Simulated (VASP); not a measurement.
A run of VASP 6.6.1 is set up as follows.

The input POSCAR:

```
KAlS3
1.0
    4.7676896572      0.0000000000      0.0000000000
    0.0000000000      4.7676896572      0.0000000000
    0.0000000000      0.0000000000      4.7676896572
K Al S
1 1 3
Direct
    0.0000000000      0.0000000000      0.0000000000
    0.5000000000      0.5000000000      0.5000000000
    0.5000000000      0.5000000000      0.0000000000
    0.0000000000      0.5000000000      0.5000000000
    0.5000000000      0.0000000000      0.5000000000
```

INCAR.step1

```
ALGO = Normal
EDIFF = 1E-4
ENCUT = 520
GGA = PE
ISMEAR = -1
LASPH = T
LCHARG = F
LREAL = F
LWAVE = T
NBANDS = 23
NELM = 100
PREC = Accurate
SIGMA = 0.05
```

INCAR.step2

```
ALGO = Normal
EDIFF = 1E-6
ENCUT = 520
ISIF = 2
ISMEAR = -1
ISTART = 1
LASPH = T
LCHARG = T
LELF = T
LMIXTAU = T
LREAL = F
LVHAR = T
LWAVE = F
METAGGA = R2SCAN
NBANDS = 23
NELM = 100
PREC = Accurate
SIGMA = 0.05
```

The input KPOINTS:

```
k-points
0
Gamma
  6 6 6
```

Potentials or basis: VASP PAW PBE potentials, release 64 (K_sv, Al, S).

Launch:

```console
$ cat potpaw_PBE.64/K_sv/POTCAR potpaw_PBE.64/Al/POTCAR potpaw_PBE.64/S/POTCAR > POTCAR
$ cp INCAR.step1 INCAR
$ mpirun -np 1 vasp_std > vasp.out
$ cp INCAR.step2 INCAR
$ mpirun -np 1 vasp_std > vasp.out
```

(1) What does it give for the band gap on the k mesh?

(2) Predict the pressure.

## Answers

(1) zero (band 15 reaches 3.48 eV, above the bottom of band 16 at 2.28 eV).

(2) -1.3 GPa.

Caveat: the PAW data sets were made with another functional, which shifts forces and pressure a little.

The r2SCAN single point behind this (5 atoms in its input) took 2.1 min on one MPI rank of Intel Xeon Platinum 8259CL (Skylake/Cascade Lake). The host was shared with other jobs, which can slow a run.
